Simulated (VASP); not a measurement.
OSZICAR of a VASP run on CoPt (L1_0):

File OSZICAR:
```
       N       E                     dE             d eps       ncg     rms          rms(c)
DAV:   1     0.968336123577E+02    0.96834E+02   -0.84170E+03 24660   0.141E+03
DAV:   2    -0.126034200194E+02   -0.10944E+03   -0.10144E+03 25426   0.279E+02
DAV:   3    -0.164478901449E+02   -0.38445E+01   -0.37112E+01 28492   0.636E+01
DAV:   4    -0.164952901412E+02   -0.47400E-01   -0.47357E-01 28502   0.613E+00
DAV:   5    -0.164966753771E+02   -0.13852E-02   -0.13852E-02 29962   0.113E+00    0.184E+01
DAV:   6    -0.180260097470E+02   -0.15293E+01   -0.16701E+01 25062   0.979E+01    0.226E+01
DAV:   7    -0.150098014369E+02    0.30162E+01   -0.11091E+01 30300   0.962E+01    0.910E+00
DAV:   8    -0.149245265400E+02    0.85275E-01   -0.53549E-01 28178   0.114E+01    0.419E+00
DAV:   9    -0.148364193290E+02    0.88107E-01   -0.16368E-01 33338   0.971E+00    0.103E+00
DAV:  10    -0.148350170032E+02    0.14023E-02   -0.17369E-02 34736   0.178E+00    0.473E-01
DAV:  11    -0.148344324696E+02    0.58453E-03   -0.17245E-03 33950   0.101E+00    0.224E-01
DAV:  12    -0.148341775718E+02    0.25490E-03   -0.29382E-04 35346   0.345E-01    0.789E-02
DAV:  13    -0.148341629657E+02    0.14606E-04   -0.29177E-05 31958   0.931E-02    0.349E-02
DAV:  14    -0.148341610141E+02    0.19516E-05   -0.24636E-05 36384   0.586E-02    0.151E-02
DAV:  15    -0.148341614174E+02   -0.40325E-06   -0.11985E-06 30176   0.228E-02    0.751E-03
DAV:  16    -0.148341613222E+02    0.95199E-07   -0.27140E-07 18496   0.110E-02
   1 F= -.14834161E+02 E0= -.14834181E+02  d E =0.586133E-04  mag=     2.2216
```

**Question.** Which electronic solver shows in the log?

**Answer.** It is blocked Davidson (ALGO = Normal, or the opening steps of other solvers). The INCAR had ALGO = Normal.

**Question.** How was spin treated?

**Answer.** Collinear spin (ISPIN = 2): the summary line carries one mag value, 2.22 μB in the cell.

**Question.** Can the final energy be trusted as converged?

**Answer.** The run converged. It stopped with EDIFF = 1E-7, NELM = 100 (PBEsol GGA, plane waves, VASP's PBE PAW potentials (set 64)).

The compound is CoPt in the L1_0 structure. This cell was strained or had an atom moved on purpose.
